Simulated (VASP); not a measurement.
Crystal: Cd2CuO3.

```
CELL_PARAMETERS angstrom
4.21227 0.00000 0.00000
-2.10613 3.64793 0.00000
0.00000 0.00000 6.99152
ATOMIC_POSITIONS crystal
Cd 0.33333 0.66667 0.00000
Cd 0.66667 0.33333 0.00000
Cu 0.00000 0.00000 0.50000
O 0.50000 0.00000 0.50000
O 0.00000 0.50000 0.50000
O 0.50000 0.50000 0.50000
```

The cell was built by a generator and needn't be a form met in nature.

* Program: VASP 6.6.1
* Task: relaxation of cell and atoms
* Functional: PBE
* Potentials or basis: VASP PAW PBE potentials, release 64 (Cd, Cu, O)
* Cutoff: 520 eV
* k mesh: 4 × 4 × 2
* Occupations: gaussian, width 0.15 eV
* Spin: no spin polarisation

At the start: pressure 5.7 GPa; volume 17.91 Å³/atom.

**Question.** How do energy, volume and symmetry change on relaxing?

**Answer.** Over 21 steps the energy falls by 845.3 meV/atom and the volume is 13.43 Å³/atom (-25.0 %); space group P6/mmm (No. 191, to 0.05 Å).

Step by step:
```
step  energy change (eV)  largest force (eV/Å)  pressure (GPa)  volume (Å³)
   1              0.0000                0.0000            5.73       107.43
   2             -0.3850                0.0000           -4.41       117.42
   3             -0.3936                0.0000           -2.86       115.84
   4             -0.5718                0.0000           -2.39       111.85
   5             -1.1130                0.0000           -1.85        99.67
   6             54.4131                0.0000           23.85        74.32
   7              6.9191                0.0000           25.31        74.12
   8             -2.3466                0.0000           16.55        73.53
   9             -2.9694                0.0000           18.12        72.31
  10             -3.0942                0.0000           24.31        69.78
  11             -3.1059                0.0000           28.20        68.67
  12             -3.0558                0.0000           36.77        66.40
  13             -3.1059                0.0000           32.00        67.71
  14             -3.2626                0.0000           29.63        68.16
  15             -3.6928                0.0000           24.42        69.50
  16             -4.3584                0.0000           18.61        72.13
  17             -4.9776                0.0000            7.97        77.14
  18             -4.9971                0.0000            4.82        78.48
  19             -4.9984                0.0000            5.27        78.29
  20             -5.0294                0.0000            4.54        78.87
  21             -5.0717                0.0000            0.50        80.60
```

Final structure:
```xyz
6
Lattice="5.2305 0.0000 0.0000 -2.6152 4.5297 0.0000 0.0000 0.0000 3.4019" Properties=species:S:1:pos:R:3 pbc="T T T"
Cd    0.0000    3.0198    0.0000
Cd    2.6152    1.5099    0.0000
Cu    0.0000    0.0000    1.7010
O     2.6152    0.0000    1.7010
O    -1.3076    2.2649    1.7010
O     1.3076    2.2649    1.7010
```

Caveat: the k mesh is coarse (spacing up to 0.45 Å⁻¹), so the values aren't converged; the volume moved by over 15 % at a fixed basis, so the end points are rough; an odd number of electrons without spin polarisation forces a metal; a magnetic or distorted state may lie lower; the run has no spin polarisation; the relaxation stopped at a loose force limit of 0.08 eV/Å, so its end isn't a converged minimum.

Timing: the PBE cell relaxation behind this (6 atoms in its input) needed 5.4 min (wall time) on one MPI rank of Intel Xeon Platinum 8259CL (Skylake/Cascade Lake). Command: `mpirun -np 1 vasp_std > vasp.out`. The host was shared, so the time is rough.
